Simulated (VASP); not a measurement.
Level of theory: PBE GGA, VASP's PBE PAW potentials (set 64) (plane waves; VASP).

VASP ran on this input.

INCAR:
```
# general
SYSTEM     = Zr32FO63
PREC       = Normal
ENCUT      = 400
LREAL      = Auto
LASPH      = .TRUE.
ISYM       = 0

# electronic loop
EDIFF      = 1E-6
NELM       = 100
NELMIN     = 4
ALGO       = Fast
LMAXMIX    = 4

# smearing
ISMEAR     = 0
SIGMA      = 0.05

# functional
GGA        = PE

# spin
ISPIN      = 2
NUPDOWN    = 1

# output
LWAVE      = .TRUE.
LCHARG     = .FALSE.
LORBIT     = 11

# other
LHYPERFINE = .TRUE.
```

### KPOINTS
```
Automatic mesh
0
gamma
  1 1 1
```

POSCAR:
```
Zr32FO63
1
   10.3674809375     0.0000000000    -0.0163800934
    0.0000000000    10.5040183098     0.0000000000
   -1.7745294596     0.0000000000    10.5784992916
Zr O F
32 63 1
Direct
  0.3576753532   0.4831250425   0.3888147774
  0.1379976970   0.0215236613   0.1048141540
  0.1390542383   0.2276958021   0.3548996917
  0.3614582253   0.2715116802   0.1456036508
  0.3616291422   0.4786993455   0.8957272374
  0.1366236807   0.0200695603   0.6039123133
  0.1363434564   0.2290455039   0.8561825730
  0.3547210536   0.2616851834   0.6508569790
  0.3619976112   0.9776274746   0.3953713514
  0.1367286593   0.5222016820   0.1028825784
  0.1368836779   0.7292367566   0.3544334187
  0.3617492808   0.7723951487   0.1445267270
  0.3624406229   0.9773416027   0.8960538589
  0.1384100391   0.5220499046   0.6049396343
  0.1387287250   0.7287079646   0.8543421008
  0.3624254945   0.7706801351   0.6454164951
  0.8630511265   0.4774866139   0.3943765704
  0.6383736358   0.0226163226   0.1045761512
  0.6374679529   0.2291834846   0.3549789794
  0.8617657625   0.2711441928   0.1453066388
  0.8615295058   0.4783142623   0.8959215172
  0.6378278830   0.0219725014   0.6041814759
  0.6380163694   0.2295138397   0.8540392966
  0.8622230087   0.2713888154   0.6453231009
  0.8603182072   0.9792452801   0.3943348859
  0.6382864971   0.5214382086   0.1047501003
  0.6373753727   0.7280974972   0.3543430665
  0.8612111402   0.7719631380   0.1451857298
  0.8609383845   0.9787486687   0.8954886289
  0.6507253402   0.5280155397   0.6062007582
  0.6381617829   0.7285624103   0.8550746370
  0.8635627756   0.7745511557   0.6462619827
  0.0340609358   0.0833831119   0.4214486276
  0.4658578194   0.4158158495   0.0778227355
  0.4649062351   0.3350331817   0.3310774087
  0.0349397014   0.1667705836   0.1728925957
  0.2750586016   0.1291402292   0.0118011444
  0.2353708840   0.3698951764   0.4908669213
  0.2241585555   0.3804616993   0.2379377592
  0.2760638178   0.1215231211   0.2622184718
  0.0334721573   0.0836414601   0.9225945628
  0.4649893939   0.3352900621   0.8245328523
  0.0353253176   0.1671275358   0.6721775712
  0.2749106500   0.1257458211   0.5117554597
  0.2239543750   0.3713793669   0.9888751273
  0.2227740559   0.3785754812   0.7389238577
  0.2763771142   0.1219516137   0.7615667236
  0.0363287077   0.5822400121   0.4221476506
  0.4662909757   0.9165108588   0.0772477882
  0.4653998461   0.8327365026   0.3275524452
  0.0338080517   0.6666758254   0.1723639843
  0.2750536446   0.6294500552   0.0110191731
  0.2246130491   0.8691838467   0.4885757821
  0.2246655764   0.8790065513   0.2383767931
  0.2755045824   0.6215436133   0.2597320470
  0.0339068816   0.5835843420   0.9214963752
  0.4657779237   0.9163744461   0.5784098216
  0.4659137940   0.8328418930   0.8277163339
  0.0353122455   0.6673809994   0.6718270953
  0.2788930533   0.6263406678   0.5109429648
  0.2245609635   0.8714712993   0.9887244374
  0.2250261486   0.8794748079   0.7386855527
  0.2761034424   0.6206092144   0.7611513171
  0.5342106713   0.0830252129   0.4216911636
  0.9651829339   0.4164218753   0.0773622800
  0.9677153485   0.3337808087   0.3278612464
  0.5338559461   0.1672775396   0.1729662931
  0.7754495912   0.1291355995   0.0114291391
  0.7237228157   0.3728077082   0.4889495399
  0.7254123753   0.3785406020   0.2386017844
  0.7753195492   0.1215996093   0.2610528764
  0.5335806691   0.0850457072   0.9216220696
  0.9662452906   0.4165166646   0.5775823141
  0.9643585490   0.3326439914   0.8283706119
  0.5327913105   0.1694378444   0.6695826475
  0.7752793894   0.1298732880   0.5109811921
  0.7236309587   0.3710079846   0.9884113411
  0.7239502712   0.3816770643   0.7378763822
  0.7738477979   0.1219834652   0.7610466879
  0.5347669183   0.5821600261   0.4262358108
  0.9653066147   0.9166401177   0.0779923870
  0.9651299902   0.8333943348   0.3281626747
  0.5333036858   0.6651546680   0.1735350886
  0.7753873975   0.6291404319   0.0113320814
  0.7242433178   0.8712756098   0.4880507914
  0.7238845006   0.8791545729   0.2382456303
  0.7752940182   0.6209922858   0.2617564606
  0.5342661257   0.5838708033   0.9230037887
  0.9651500734   0.9178119986   0.5771567234
  0.9662861391   0.8345775636   0.8277768892
  0.5351823264   0.6631475503   0.6727803443
  0.7789423056   0.6303171046   0.5114845709
  0.7237443705   0.8714261184   0.9886510022
  0.7242801975   0.8795874577   0.7385573672
  0.7784172657   0.6230179395   0.7613679214
  0.4705620824   0.4163488438   0.5828184578
```

POTCAR, in this order: Zr_sv O F (PBE.64 set). Program: vasp_gam. Read from the step before: WAVECAR. The INCAR's line for the spin-polarised start is left out here.

The run wrote:

File OSZICAR:
```
       N       E                     dE             d eps       ncg     rms          rms(c)
DAV:   1    -0.917971530480E+03   -0.91797E+03   -0.93630E-05  2112   0.911E-03    0.486E-03
RMM:   2    -0.917971530395E+03    0.85696E-07   -0.58092E-06  2059   0.315E-03    0.235E-03
RMM:   3    -0.917971530475E+03   -0.80443E-07   -0.12234E-06  1397   0.140E-03    0.120E-03
RMM:   4    -0.917971530503E+03   -0.28303E-07   -0.18903E-07  1380   0.882E-04
   1 F= -.91797153E+03 E0= -.91797142E+03  d E =-.219585E-03  mag=     1.0000
```

### OUTCAR
```
------------------------ aborting loop because EDIFF is reached ----------------------------------------
  FORCE on cell =-STRESS in cart. coord.  units (eV):
  Direction    XX          YY          ZZ          XY          YZ          ZX
  --------------------------------------------------------------------------------------
  Total      -38.4696521    -35.3897835    -32.6552332      2.0972846     -0.4935692     -2.5139002
  in kB      -53.5169288    -49.2323799    -45.4282193      2.9176305     -0.6866272     -3.4972039
  external PRESSURE =     -49.3925093 kB  Pullay stress =       0.0000000 kB
  volume of cell :     1151.70
      direct lattice vectors                 reciprocal lattice vectors
    10.367480937  0.000000000 -0.016380093     0.096481017  0.000000000  0.016184565
     0.000000000 10.504018310  0.000000000     0.000000000  0.095201662  0.000000000
    -1.774529460  0.000000000 10.578499292     0.000149394  0.000000000  0.094556428
 POSITION                                       TOTAL-FORCE (eV/Angst)
 -----------------------------------------------------------------------------------
      3.01823      5.07475      4.10722         0.007111     -0.002865      0.005358
      1.24469      0.22608      1.10652        -0.022243      0.007657     -0.015679
      0.81186      2.39172      3.75203        -0.005535      0.009238      0.004109
      3.48903      2.85196      1.53435        -0.000020     -0.000666     -0.001708
      2.15969      5.02827      9.46953        -0.002328     -0.011142      0.003878
      0.34478      0.21081      6.38625        -0.002046      0.003934     -0.003548
     -0.10578      2.40590      9.05489        -0.007577     -0.002651     -0.004163
      2.52260      2.74875      6.87928         0.006770      0.007008     -0.006356
      3.05141     10.26902      4.17651         0.006099      0.002672      0.004144
      1.23496      5.48522      1.08610        -0.007445      0.000900     -0.009160
      0.79019      7.65992      3.74713        -0.011165     -0.018252     -0.006406
      3.49396      8.11325      1.52295         0.001645     -0.006806     -0.011776
      2.16752     10.26601      9.47297         0.003058      0.008866      0.012589
      0.36148      5.48362      6.39709         0.006491     -0.001911      0.002372
     -0.07779      7.65436      9.03538        -0.008494     -0.009148     -0.007734
      2.61213      8.09524      6.82160        -0.002272     -0.005709     -0.005075
      8.24783      5.01553      4.15778        -0.004962      0.005855     -0.009307
      6.43275      0.23756      1.09580         0.001203      0.001701     -0.008628
      5.97902      2.40735      3.74470         0.004874      0.011033      0.003670
      8.67649      2.84810      1.52301         0.004658      0.009820     -0.008602
      7.34205      5.02422      9.46339        -0.008941      0.009395      0.010890
      5.54053      0.23080      6.38089         0.008933     -0.005020      0.005326
      5.09910      2.41082      9.02400         0.007069     -0.000295      0.006218
      7.79394      2.85067      6.81243        -0.014592     -0.003685     -0.001685
      8.21957     10.28601      4.15738        -0.000837     -0.009335     -0.010747
      6.43154      5.47720      1.09764         0.013146     -0.002517      0.006071
      5.97918      7.64795      3.73798         0.014779     -0.011317      0.003011
      8.67095      8.10871      1.52174         0.001455     -0.002683     -0.000693
      7.33669     10.28079      9.45882        -0.002748     -0.001607      0.012386
      5.67066      5.54628      6.40204         0.007167      0.002491      0.005154
      5.09877      7.65283      9.03495         0.019631     -0.010539      0.001953
      7.80616      8.13590      6.82234        -0.006157     -0.010377      0.002705
     -0.39475      0.87586      4.45774        -0.003059     -0.001508      0.001276
      4.69167      4.36774      0.81562        -0.018730     -0.009091      0.005053
      4.23240      3.51919      3.49469         0.009879      0.010379      0.000250
      0.05543      1.75176      1.82837         0.004260     -0.007295      0.004499
      2.83072      1.35649      0.12033         0.001158      0.004110     -0.001724
      1.56915      3.88539      5.18878         0.002542     -0.008108     -0.002860
      1.90173      3.99638      2.51335         0.003673     -0.002704     -0.000791
      2.39677      1.27648      2.76936        -0.009857     -0.009485      0.005537
     -1.29015      0.87857      9.75912         0.000531      0.003752      0.000556
      3.35761      3.52189      8.71470         0.002045      0.002185      0.001209
     -0.82656      1.75551      7.11005        -0.009043     -0.009797      0.005444
      1.94201      1.32084      5.40910         0.012695     -0.002485     -0.009373
      0.56705      3.90098     10.45715        -0.002767      0.005878      0.008237
      0.99836      3.97656      7.81306         0.004517     -0.004135      0.003258
      1.51391      1.28098      8.05171        -0.000508     -0.016077      0.002880
     -0.37248      6.11586      4.46509         0.009449      0.005071     -0.010955
      4.69718      9.62705      0.80953         0.002839     -0.009101     -0.000160
      4.24377      8.74708      3.45739        -0.002620      0.005733     -0.003333
      0.04464      7.00278      1.82280         0.005615      0.001753      0.001005
      2.83206      6.61175      0.11206         0.002279      0.005038      0.007504
      1.46168      9.12992      5.16472         0.004797     -0.006717     -0.003202
      1.90621      9.23310      2.51799        -0.000849     -0.005358     -0.006946
      2.39539      6.52871      2.74306        -0.004142      0.002498      0.001893
     -1.28369      6.12998      9.74749         0.003574      0.005674     -0.006401
      3.80254      9.62561      6.11108         0.007226     -0.013297     -0.006642
      3.36155      8.74819      8.74836        -0.002466      0.002352     -0.006162
     -0.82608      7.01018      7.10634         0.000426      0.011432     -0.012149
      1.98474      6.57909      5.40044         0.001922      0.015791      0.001156
      0.57361      9.15395     10.45554        -0.004421      0.005219      0.001516
      1.02214      9.23802      7.81050         0.010518      0.001214      0.000028
      1.51181      6.51889      8.04732        -0.002316      0.008577      0.006714
      4.79012      0.87210      4.45211        -0.013760     -0.007187      0.002330
      9.86923      4.37410      0.80257         0.006623     -0.001014     -0.000140
      9.45097      3.50604      3.45243         0.010893     -0.003823     -0.006721
      5.22781      1.75709      1.82098         0.005720     -0.013176      0.006827
      8.01918      1.35644      0.10820        -0.013650      0.007713      0.002617
      6.63553      3.91598      5.16050         0.016777      0.002925      0.011546
      7.09729      3.97620      2.51217        -0.004918     -0.001633      0.001109
      7.57486      1.27728      2.74885        -0.001239     -0.000617      0.004291
      3.89644      0.89332      9.74064        -0.007516      0.001162     -0.001669
      8.99259      4.37510      6.09413        -0.001553     -0.004022      0.005816
      8.52800      3.49410      8.74712        -0.007222      0.011335     -0.013030
      4.33551      1.77978      7.07445        -0.005901     -0.004137      0.002401
      7.13094      1.36419      5.39272         0.003114     -0.009712      0.000582
      5.74827      3.89707     10.44406         0.000130     -0.002529      0.002691
      6.19616      4.00914      7.79377        -0.003231     -0.005670      0.003667
      6.67235      1.28132      8.03806         0.000436      0.003863     -0.005247
      4.78782      6.11502      4.50018        -0.004123      0.007527      0.005429
      9.86940      9.62840      0.80923         0.008327      0.000713     -0.004648
      9.42363      8.75399      3.45566        -0.000138      0.008616      0.005356
      5.22107      6.98680      1.82701        -0.015653      0.002865      0.004492
      8.01870      6.60850      0.10718        -0.011261     -0.001098      0.005711
      6.64252      9.15189      5.15098         0.010523      0.007724      0.004961
      7.08208      9.23466      2.50842        -0.002972      0.005315     -0.000612
      7.57335      6.52291      2.75629         0.001011      0.003178      0.002688
      3.90110      6.13299      9.75524        -0.011127      0.005972      0.003921
      8.98199      9.64071      6.08964         0.000717      0.007900     -0.004726
      8.54904      8.76642      8.74081         0.011731      0.014996     -0.010046
      4.35462      6.96571      7.10824         0.006464      0.001220     -0.000708
      7.16803      6.62086      5.39798         0.001262      0.010198      0.005420
      5.74902      9.15348     10.44659        -0.002841      0.006474      0.003351
      6.19837      9.23920      7.80096        -0.000832      0.003493     -0.001149
      6.71916      6.54419      8.04138        -0.007064     -0.005276      0.001933
      3.84431      4.37334      6.15764        -0.004625     -0.008842     -0.004325
...
```
(Selected blocks of OUTCAR.)

At this cut-off the stress carries a Pulay error, which pulls relaxed volumes low.  The supercell is sampled at Γ alone, which is coarse: total energies, pressure and levels can be off, energies of defects by several tenths of an eV. The run has a spin-polarised start.

The cell is a supercell of monoclinic ZrO₂ (P2₁/c) in which one F replaces one O, with no net charge.
